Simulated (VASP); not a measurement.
Consider the following.

```
CELL_PARAMETERS angstrom
      2.91406     0.00000     0.00000
     -1.45703     2.52365     0.00000
      0.00000     0.00000     5.72240
ATOMIC_POSITIONS crystal
  Mo 0.00000 0.00000 0.00000
  Mo 0.00000 0.00000 0.50000
  C  0.33333 0.66667 0.25000
  C  0.66667 0.33333 0.75000
```

These are PBE GGA, VASP's PBE PAW potentials (set 64) (plane waves; VASP 6.6.1) values and carry that method's errors. Numerical set-up: 520 eV cut-off, Gaussian smearing of 0.050 eV, potentials Mo_sv C.

Task: Give the energies of bands 11 to 21 at the high-symmetry points, in eV from the Fermi level.

Result: 
```tsv
band	Γ	M	K	A	L	H
11	-7.08	-7.23	-5.48	-5.00	-5.97	-5.71
12	-3.94	-6.09	-5.44	-5.00	-5.97	-5.71
13	-3.69	-4.09	-5.44	-2.69	-3.95	-4.28
14	-3.69	-3.58	-4.32	-2.69	-3.95	-4.28
15	-0.90	-3.23	-4.32	-2.69	-2.80	-3.62
16	-0.90	-1.79	-1.26	-2.69	-2.80	-3.62
17	-0.43	-1.67	-0.07	0.46	-1.53	-0.69
18	-0.28	0.07	-0.07	0.46	-1.53	-0.69
19	-0.28	1.50	1.41	0.46	3.02	2.56
20	1.31	2.86	1.41	0.46	3.02	2.56
21	1.31	3.19	1.95	0.58	3.56	3.51
```

It has no gap at this level: it comes out as a metal or semimetal.

The structure was generated: MoC was put into the NiAs type type (P6_3/mmc), which need not be its known phase. It was relaxed first, which changed the volume by -29 %.
